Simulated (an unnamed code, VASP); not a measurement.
**One calculation of GdSeBr, two programs**

```xyz
3
Lattice="4.1618 0.0000 0.0000 -2.0809 3.6042 0.0000 0.0000 0.0000 32.0000" Properties=species:S:1:pos:R:3 pbc="T T T"
Gd    0.0000    0.0000   16.1443
Se    0.0000    2.4028   17.5375
Br    2.0809    1.2014   14.3182
```

The cell was built by a generator and needn't be a form met in nature.

Alike in both runs: functional PBE; dispersion D3(BJ); k mesh 6 × 6 × 1; occupations gaussian, width 0.02 eV; collinear spin; Hubbard terms Gd f U = 6.0 eV.

The unnamed code relaxed the structure, and its values are those at the end. VASP's run is a single point on that final structure, the one shown.

```csv
,VASP,unnamed code
version,VASP 6.6.1,unnamed code
potentials or method,"VASP PAW PBE potentials, release 64 (Gd, Se, Br)","scalar-relativistic, plane waves, PAW"
plane-wave cutoff (eV),520,420
valence electrons in the cell,31,41
```

```csv
,VASP,unnamed code,unnamed code less VASP
gap on the k mesh at the Fermi level (eV),2.93,2.88,-0.043
least direct gap on the mesh (eV),3.05,3.03,-0.019
rms of the force components (eV/Å),0.007,0.002,-0.0053
net moment per atom (μB),2.33,2.33,0.000
size of the moment on the site where the two differ most (μB),6.87,6.99,+0.125
```

Site moments also hang on the region over which each program counts them. The programs project onto different local orbitals, so the same U acts differently. The two sets of potentials don't hold the same shells in valence. The unnamed code warned: «xc_potential_rough_in_thin_density».

Caveats: spin-orbit coupling is left out, which moves the levels of the heavy elements. The state reached can hang on the start; a lower one may exist.

How long it took:

- unnamed code: 19 s of wall time on 4 threads of an Arm Neoverse V1, started by `dft run input.yaml --threads 4 --pin off --max-ram 10240MiB --backend cpu --events-out ev --progress --plain --runs-dir out`.

Each time is that of a single run on a host shared with other jobs, which can slow it. The unnamed code's time covers its whole relaxation, of 2 steps. The unnamed code was a development build. These times show the scale of the cost.
